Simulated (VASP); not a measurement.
**CsPbCl3 (cubic perovskite): computed properties**

Computed with PBEsol GGA, VASP's PBE PAW potentials (set 64) (plane waves; VASP 6.6.1).

For CsPbCl3, the space group comes out as Pm-3m (221) and the cell is a = 5.620 Å, b = 5.620 Å, c = 5.620 Å, α = 90.00°, β = 90.00°, γ = 90.00°. The volume per atom is 35.51 Å³/atom and the band gap (over mesh and band path) comes out as 1.85 eV. The smallest direct gap (over mesh and band path) is 1.85 eV and the band-edge character without spin-orbit coupling is direct, R to R. The band gap with spin-orbit coupling is 0.77 eV. The density is 4.18 g/cm³ and the optical Γ-point spectrum is 26i (×3), 16i (×3), 45 (×3), 131 (×3) cm⁻¹.

```cif
data_Cl3CsPb
_chemical_formula_sum 'Cs1 Pb1 Cl3'
_space_group_name_H-M_alt 'Pm-3m'
_space_group_IT_number 221
_space_group_name_Hall '-P 4 2 3'
_cell_length_a 5.62048
_cell_length_b 5.62048
_cell_length_c 5.62048
_cell_angle_alpha 90.000
_cell_angle_beta 90.000
_cell_angle_gamma 90.000
loop_
_atom_site_label
_atom_site_type_symbol
_atom_site_symmetry_multiplicity
_atom_site_Wyckoff_symbol
_atom_site_fract_x
_atom_site_fract_y
_atom_site_fract_z
_atom_site_occupancy
Cs1 Cs 1 a 0.00000 0.00000 0.00000 1
Pb1 Pb 1 b 0.50000 0.50000 0.50000 1
Cl1 Cl 3 c 0.00000 0.50000 0.50000 1
```

Unless said otherwise, spin-orbit coupling is left out, though it shifts the bands of the heavy elements here.

The compound is CsPbCl3 in the cubic perovskite structure, the ideal cubic form; the compound distorts at low or room temperature. It was relaxed first. Symmetry was kept, so distortions that lower it aren't found.
